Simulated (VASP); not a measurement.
Given:

```
AsGe63
1.0
   11.56740     0.00000     0.00000
    0.00000    11.56740     0.00000
    0.00000     0.00000    11.56740
Ge As
63 1
Direct
  0.50000   0.00000   0.00000
  0.62500   0.12500   0.12500
  0.75000   0.25000   0.00000
  0.87500   0.37500   0.12500
  0.75000   0.00000   0.25000
  0.87500   0.12500   0.37500
  0.00000   0.00000   0.00000
  0.12500   0.12500   0.12500
  0.25000   0.25000   0.00000
  0.37500   0.37500   0.12500
  0.50000   0.50000   0.00000
  0.62500   0.62500   0.12500
  0.75000   0.75000   0.00000
  0.87500   0.87500   0.12500
  0.25000   0.00000   0.25000
  0.37500   0.12500   0.37500
  0.50000   0.25000   0.25000
  0.62541   0.37913   0.37851
  0.75000   0.50000   0.25000
  0.87500   0.62500   0.37500
  0.50000   0.00000   0.50000
  0.62500   0.12500   0.62500
  0.75000   0.25000   0.50000
  0.87500   0.37500   0.62500
  0.75000   0.00000   0.75000
  0.87500   0.12500   0.87500
  0.00000   0.50000   0.00000
  0.12500   0.62500   0.12500
  0.25000   0.75000   0.00000
  0.37500   0.87500   0.12500
  0.00000   0.25000   0.25000
  0.12500   0.37500   0.37500
  0.25000   0.50000   0.25000
  0.37594   0.62669   0.37536
  0.50000   0.75000   0.25000
  0.62500   0.87500   0.37500
  0.00000   0.00000   0.50000
  0.12500   0.12500   0.62500
  0.25000   0.25000   0.50000
  0.37607   0.37914   0.62646
  0.62290   0.62138   0.62654
  0.75000   0.75000   0.50000
  0.87500   0.87500   0.62500
  0.25000   0.00000   0.75000
  0.37500   0.12500   0.87500
  0.50000   0.25000   0.75000
  0.62500   0.37500   0.87500
  0.75000   0.50000   0.75000
  0.87500   0.62500   0.87500
  0.00000   0.75000   0.25000
  0.12500   0.87500   0.37500
  0.00000   0.50000   0.50000
  0.12500   0.62500   0.62500
  0.25000   0.75000   0.50000
  0.37500   0.87500   0.62500
  0.00000   0.25000   0.75000
  0.12500   0.37500   0.87500
  0.25000   0.50000   0.75000
  0.37500   0.62500   0.87500
  0.50000   0.75000   0.75000
  0.62500   0.87500   0.87500
  0.00000   0.75000   0.75000
  0.12500   0.87500   0.87500
  0.49953   0.49756   0.50341
```
Cell charge -1.

Computed with PBE GGA, VASP's PBE PAW potentials (set 64) (plane waves; VASP). Run with PREC = Normal, LREAL = Auto, ISYM = 0, NELECT = 258.0, EDIFF = 1E-5, 400 eV cut-off, 1×1×1 Γ-centred mesh, Gaussian smearing of 0.050 eV, potentials Ge As.

The cell is charged, with a uniform compensating background. The supercell is sampled at Γ alone, which is coarse: total energies, pressure and levels can be off, energies of defects by several tenths of an eV.

The ions are relaxed. Which structure does the run end with?

```
AsGe63
1.0
   11.56740     0.00000     0.00000
    0.00000    11.56740     0.00000
    0.00000     0.00000    11.56740
Ge As
63 1
Cartesian
  5.79324  11.56362  11.56365
  7.22837   1.46513   1.46972
  8.68896   2.88045  11.56514
 10.10311   4.34435   1.46525
  8.68981  11.55828   2.88314
 10.10259   1.46437   4.34084
  0.00982  11.55687  11.55840
  1.43353   1.45380   1.45305
  2.89979   2.87935  11.54959
  4.32711   4.34526   1.45104
  5.79568   5.77168  11.55905
  7.22008   7.24245   1.44647
  8.68885   8.66859  11.54569
 10.11300  10.13051   1.45337
  2.89943  11.55072   2.87984
  4.32520   1.45156   4.34859
  5.79198   2.88131   2.88316
  7.24566   4.32568   4.32576
  8.68896   5.78267   2.87905
 10.11860   7.24297   4.34718
  5.79526  11.55824   5.77391
  7.21783   1.45003   7.24184
  8.68938   2.87773   5.77997
 10.11845   4.34474   7.24222
  8.68661  11.54878   8.66800
 10.11265   1.45380  10.13251
  0.01100   5.78103  11.56380
  1.44774   7.24170   1.47107
  2.89932   8.67101  11.56709
  4.32798  10.12547   1.46683
  0.00708   2.88069   2.88067
  1.42810   4.34646   4.35010
  2.90147   5.76316   2.88307
  4.30083   7.26795   4.31754
  5.80438   8.66955   2.87793
  7.21776  10.13750   4.34958
  0.01010  11.56271   5.77796
  1.44620   1.46524   7.24336
  2.89956   2.88098   5.76983
  4.29674   4.32056   7.27228
  7.25167   7.26775   7.27413
  8.68815   8.66828   5.76782
 10.10001  10.12481   7.23835
  2.89945  11.55917   8.67143
  4.32490   1.46443  10.12305
  5.80030   2.87855   8.67076
  7.21711   4.34451  10.14112
  8.68964   5.76033   8.67299
 10.10163   7.23896  10.12135
  0.02199   8.67120   2.88120
  1.44021  10.12952   4.35081
  0.00990   5.77160   5.77339
  1.42527   7.24088   7.23889
  2.89930   8.66899   5.78202
  4.32670  10.13837   7.24022
  0.02167   2.87996   8.67067
  1.43858   4.35197  10.12984
  2.89457   5.78593   8.67267
  4.32488   7.24163  10.14303
  5.78500   8.66949   8.67203
  7.21487  10.12951  10.12809
  0.00275   8.66896   8.66712
  1.43121  10.13123  10.13393
  5.79336   5.77837   5.78264
```
Cell charge -1.

How much energy does the relaxation gain?

The energy (σ→0) changes by -4.5 meV/atom, in 14 ionic steps.

```json
[
 {"step": "1", "E(σ→0) (eV)": "-276.3044", "max force (eV/Å)": "1.019", "pressure (GPa)": "3.54", "volume (Å³)": "1547.77"},
 {"step": "2", "E(σ→0) (eV)": "-276.4277", "max force (eV/Å)": "0.447", "pressure (GPa)": "3.44", "volume (Å³)": "1547.77"},
 {"step": "3", "E(σ→0) (eV)": "-276.4618", "max force (eV/Å)": "0.252", "pressure (GPa)": "3.38", "volume (Å³)": "1547.77"},
 {"step": "4", "E(σ→0) (eV)": "-276.5020", "max force (eV/Å)": "0.164", "pressure (GPa)": "3.34", "volume (Å³)": "1547.77"},
 {"step": "5", "E(σ→0) (eV)": "-276.5367", "max force (eV/Å)": "0.183", "pressure (GPa)": "3.28", "volume (Å³)": "1547.77"},
 {"step": "6", "E(σ→0) (eV)": "-276.5566", "max force (eV/Å)": "0.174", "pressure (GPa)": "3.31", "volume (Å³)": "1547.77"},
 {"step": "7", "E(σ→0) (eV)": "-276.5564", "max force (eV/Å)": "0.176", "pressure (GPa)": "3.31", "volume (Å³)": "1547.77"},
 {"step": "8", "E(σ→0) (eV)": "-276.5701", "max force (eV/Å)": "0.100", "pressure (GPa)": "3.35", "volume (Å³)": "1547.77"},
 {"step": "9", "E(σ→0) (eV)": "-276.5756", "max force (eV/Å)": "0.081", "pressure (GPa)": "3.38", "volume (Å³)": "1547.77"},
 {"step": "10", "E(σ→0) (eV)": "-276.5814", "max force (eV/Å)": "0.052", "pressure (GPa)": "3.41", "volume (Å³)": "1547.77"},
 {"step": "11", "E(σ→0) (eV)": "-276.5823", "max force (eV/Å)": "0.060", "pressure (GPa)": "3.41", "volume (Å³)": "1547.77"},
 {"step": "12", "E(σ→0) (eV)": "-276.5868", "max force (eV/Å)": "0.051", "pressure (GPa)": "3.43", "volume (Å³)": "1547.77"},
 {"step": "13", "E(σ→0) (eV)": "-276.5889", "max force (eV/Å)": "0.049", "pressure (GPa)": "3.44", "volume (Å³)": "1547.77"},
 {"step": "14", "E(σ→0) (eV)": "-276.5903", "max force (eV/Å)": "0.019", "pressure (GPa)": "3.44", "volume (Å³)": "1547.77"}
]
```

The cell is a supercell with a defect, built from Ge (diamond): As_Ge, charge -1. As is a shallow donor in Ge, so the surplus electrons here go into conduction-band states spread over the cell, not into a deep level at As; the run has no gap at the Fermi level, and the relaxation is that of this filling at Γ, not of a bound -1 state. The run is not spin-polarised, so no state with unpaired spins was tried.
